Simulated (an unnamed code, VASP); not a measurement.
# GaSb in two plane-wave programs, part 2 of 2

Aim: how closely do two programs agree when they are given the same cell, functional and k mesh? The cell is generated by rule, not measured, and may not be a known phase. The cell is taken from a series of runs on this material, whose earlier steps may have relaxed, scaled, displaced or heated it; both programs get it as it stands.

VASP 6.6.1 and the unnamed code.

So far: Set-up; the unnamed code: relaxation of cell and atoms, LDA; VASP: relaxation of cell and atoms, LDA; Differences.

The structure was built from a prototype and need not be the compound's stable phase.

### 5. The unnamed code: zone-centre phonons, LDA

Level of this step: the unnamed code beside VASP: Kohn-Sham DFT, plane waves, LDA (unnamed code).

Second derivatives magnify differences that forces hide, and they need a tight electronic threshold.

The cell is taken from a series of runs on this material, whose earlier steps may have relaxed, scaled, displaced or heated it; both programs get it as it stands.

The input, input.yaml:

```yaml
crystal:
  lattice:
    - [0.0, 2.8225905419, 2.8225905419]
    - [2.8225905419, 0.0, 2.8225905419]
    - [2.8225905419, 2.8225905419, 0.0]
  atoms:
    - { symbol: Ga, position: [0.0, 0.0, 0.0] }
    - { symbol: Sb, position: [0.5, 0.5, 0.5] }
kpoints:
  mp_grid: { grid: [12, 12, 12] }
hamiltonian:
  xc: lda
scf:
  occupations: { method: methfessel_paxton, width: 0.15 }
output:
  eigenvalues: true
phonons:
  method: dfpt
```

On the command line:

```bash
> dft run input.yaml --threads 4 --pin off --max-ram 7168MiB --backend cpu --events-out ev --progress --plain --runs-dir out
```

Numbers of over 12 decimals in the logs are rounded to 6 here.

Log:

```text
[...]
Crystal: 2 atoms, lattice volume = 44.975 Å³
Basis set: ecut = 420 eV, 893 PW (Γ), exchange–correlation on 54×54×54 points (8 copies of the dense FFT grid, shifted against one another)
Bands: 18, of which v1, the nominal top of the filled ones, is band 14 counted from 1 (13 counted from 0)
Symmetry: 48 space group operations
k-points: 163 of 1728 (irreducible under 8 space group operations, time reversal used)
[...]
k mesh reduced under 8 symmetry operations, with k and −k counted as one. Each operation leaves every solved perturbation unchanged. A smaller set is not used because it would not reduce the number of displacements times k-points to solve
  ASR residual: 1.521e-6 → 0.000e0 eV/Å²; symmetrization residual: 4.462e-5 eV/Å²
  ASR residual per site (eV/Å²): 2.01e-7 1.52e-6
  Γ frequencies (cm⁻¹): 0.00 0.00 0.00 121.17 121.17 121.17
  non-analytic LO–TO correction: not included (Born effective charges unavailable; polar crystals: no LO–TO splitting at Γ)
[key lines of the parts left out:]
SCF converged after 10 iterations
Free energy (F): -10042.742224 eV
Fermi energy:    10.525135 eV
```

It took 5.2 s on 4 threads of AMD EPYC 9R45 (Zen 5), shared host; peak memory 0.73 GiB.

### 6. VASP: zone-centre phonons, LDA

The same cell, functional (in two slightly different forms), mesh and smearing now go to VASP, with its own data sets.

The input, INCAR:

```
SYSTEM = GaSb
PREC = Accurate
ENCUT = 500
EDIFF = 1E-08
NELM = 120
ISMEAR = 1
SIGMA = 0.15
LREAL = .FALSE.
ALGO = Normal
GGA = CA
NBANDS = 15
LORBIT = 11
LWAVE = .FALSE.
LCHARG = .FALSE.
ISIF = 2
IBRION = 8
LASPH = .TRUE.
GGA_COMPAT = .FALSE.
KPAR = 2
```

The input, POSCAR:

```
GaSb
1.0
    0.0000000000      2.8225905419      2.8225905419
    2.8225905419      0.0000000000      2.8225905419
    2.8225905419      2.8225905419      0.0000000000
Ga Sb
1 1
Direct
    0.0000000000      0.0000000000      0.0000000000
    0.5000000000      0.5000000000      0.5000000000
```

The input, KPOINTS:

```
Automatic mesh
0
Gamma
12 12 12
0 0 0
```

The projector-augmented-wave data sets are Ga_d and Sb (LDA family, release 64).

On the command line:

```bash
> mpirun -np 2 vasp_std
```

Log:

```text
[... set-up lines as in an earlier step ...]
 entering main loop
       N       E                     dE             d eps       ncg     rms          rms(c)
DAV:   1     0.786465708925E+02    0.78647E+02   -0.85017E+03  2192   0.156E+03
DAV:   2    -0.258466991065E+01   -0.81231E+02   -0.78621E+02  2489   0.309E+02
DAV:   3    -0.830696332044E+01   -0.57223E+01   -0.57017E+01  2629   0.653E+01
DAV:   4    -0.840198579534E+01   -0.95022E-01   -0.94993E-01  2582   0.939E+00
[...]
DAV:  10    -0.836698877571E+01    0.51928E-06   -0.80735E-06  2805   0.435E-02    0.222E-03
DAV:  11    -0.836698881955E+01   -0.43844E-07   -0.44059E-07  2692   0.558E-03    0.179E-03
DAV:  12    -0.836698881648E+01    0.30723E-08   -0.28682E-08  2733   0.188E-03
   1 F= -.83669888E+01 E0= -.83670189E+01  d E =0.902770E-04
 Linear response reoptimize wavefunctions to high precision
DAV:   1    -0.836698881614E+01    0.34288E-09   -0.16908E-09  2221   0.315E-04
DAV:   2    -0.836698881618E+01   -0.42746E-10   -0.14526E-10  1675   0.126E-04
 Linear response DOF=           2
 Linear response progress:
[...]
RMM:  10    -0.166603946471E+00    0.86977E-07   -0.54578E-08 10051   0.441E-04    0.851E-06
RMM:  11    -0.166603886246E+00    0.60225E-07   -0.44238E-08  9831   0.231E-04    0.455E-06
RMM:  12    -0.166603876951E+00    0.92951E-08   -0.49018E-08  9928   0.146E-04    0.121E-06
 first order change of Fermi-energy  -0.45076E-03
 force on displaced ion       1 direction 1 :  -2.459   0.000   0.000
 Linear response progress:
  Degree of freedom:   2/  2
       N       E                     dE             d eps       ncg     rms          rms(c)
RMM:   1    -0.267915947927E-01   -0.26792E-01    0.55930E-04  9488   0.110E+00
RMM:   2    -0.244132492427E-01    0.23783E-02   -0.26044E-03  9132   0.270E-01    0.428E-02
RMM:   3    -0.244617506897E-01   -0.48501E-04   -0.15272E-04  9617   0.769E-02    0.233E-02
RMM:   4    -0.245118168691E-01   -0.50066E-04   -0.23163E-05  9397   0.331E-02    0.563E-03
[...]
RMM:   9    -0.245236766821E-01    0.87160E-07   -0.36486E-08  9953   0.165E-04    0.263E-05
RMM:  10    -0.245235716974E-01    0.10498E-06   -0.33885E-08  9193   0.802E-05    0.246E-06
RMM:  11    -0.245235671181E-01    0.45793E-08   -0.32636E-08 10107   0.458E-05    0.363E-06
 first order change of Fermi-energy   0.89027E-03
 force on displaced ion       2 direction 1 :  -2.471   0.000   0.000
 Linear response finished
```

From OUTCAR (step 6):

```text
  Total        0.0624586      0.0624586      0.0624586      0.0000000     -0.0000000      0.0000000
  in kB        2.2249969      2.2249969      2.2249969      0.0000000     -0.0000000      0.0000000
  external PRESSURE =       2.2249969 kB  Pullay stress =       0.0000000 kB

 POSITION                                       TOTAL-FORCE (eV/Angst)
 -----------------------------------------------------------------------------------
      0.00000      0.00000      0.00000         0.000000     -0.000000      0.000000
      2.82259      2.82259      2.82259        -0.000000      0.000000     -0.000000
 -----------------------------------------------------------------------------------
    total drift:                               -0.000000      0.000000      0.000000

[... 1 part as in an earlier step ...]

[... 1 further part left out ...]
```

### 7. Side by side

What differs besides the data sets and the points named for the pairs above, as far as they apply: the data sets hold 28 valence electrons in the unnamed code (on its default PAW (the set named soft_2) files) and 18 in VASP. Total energies have different zeros and are not compared.

Both answers:

```csv
quantity,unnamed code,VASP,difference
optical mode 1 to 3 (cm⁻¹),121.2,122.9,-1.43 %
```

Modes are paired by rising frequency, not by their patterns, so a pair may set unlike modes beside each other; they are those without the splitting of longitudinal modes.

### 8. Results

| Quantity | Value |
| --- | --- |
| difference in volume (relaxation of cell and atoms, LDA) | -0.32 % |
| r.m.s. difference of the optical zone-centre modes, each program's sorted by frequency (zone-centre phonons, LDA) | 1.8 cm⁻¹ |
| difference in optical mode 1 to 3 (zone-centre phonons, LDA) | -1.4 % |

**Reading.** The difference in volume is -0.32 % (relaxation of cell and atoms, LDA), within the 1.2 % picked in this series as the mark of a large difference, as far as the stopping tolerances let one tell. The data sets hold unlike numbers of valence electrons (28 in the unnamed code and 18 in VASP), so part of the differences may come from the potentials. Among the rows given in per cent, the largest difference of the zone-centre phonons, LDA pair is in optical mode 1 to 3, -1.4 %. 1 further pair of this series is not shown here. Such differences can come from data sets, numerical settings and the points named under the comparisons, not from the functional's error against experiment.

[Lines on the potential files, build, host, timing and source positions are cut from VASP's logs without a mark.]

[Logs are printed without paths, hosts, clocks, repeated set-up lines and the standing remarks that a program may print on its own settings, such as how far it seeks lower states.]

[Hosts, paths, dates, database ids (printed as entryN), source tags and the programs' standing remarks are cut or masked in the printed files.]

[VASP runs that did not converge can be left out without a line of their own.]
